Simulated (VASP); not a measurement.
Results of a VASP single-point calculation on Ca₂Si (strained antifluorite)

POSCAR

```
Si Ca
 1.0000000000000000
     0.0000000000000000    3.5797138339000001    3.5797138339000001
     3.4676687908999999    0.0000000000000000    3.5797138339000001
     3.4676687908999999    3.5797138339000001    0.0000000000000000
 Si  Ca
   1   2
Cartesian
  0.0000000000000000  0.0000000000000000  0.0000000000000000
  1.7338343954499997  1.7898569169500000  1.7898569169500000
  5.2015031863499992  5.3695707508500004  5.3695707508500012
```

```json
{
 "gap between bands v and c": "0.41 eV",
 "least direct gap": "0.41 eV"
}
```

Band v is the last that the valence electrons fill when counted band by band, and c is the next. Levels in eV from the top of v:

| point | v−1 | v | c | c+1 |
| --- | --- | --- | --- | --- |
| Γ | -0.53 | -0.43 | 1.72 | 1.79 |
| X | -0.05 | 0.00 | 0.41 | 1.73 |
| K | -0.97 | -0.04 | 0.90 | 2.40 |
| L | -0.22 | -0.09 | 2.34 | 2.44 |
| W | -1.29 | -0.40 | 1.15 | 2.64 |

Question: Which of these levels of theory gave these results?
A. r²SCAN
B. LDA
C. PBE
D. PBE0
E. HSE06
F. PBE with spin–orbit coupling
G. PBEsol

Answer: C.

The INCAR was:

```
LWAVE = .FALSE.
EDIFF = 1E-7
SIGMA = 0.02
NBANDS = 19
ISMEAR = -1
LREAL = .FALSE.
IBRION = -1
ISIF = 2
NSW = 0
GGA = PE
NELM = 120
LCHARG = .FALSE.
LASPH = .TRUE.
ENCUT = 520
PREC = Accurate
```

Cost: the PBE single point behind this (3 atoms in its input) took 32 s on one MPI rank of Intel Xeon 6975P-C. Command: `mpirun -np 1 vasp_std`. The host was shared with other jobs, which can slow a run.
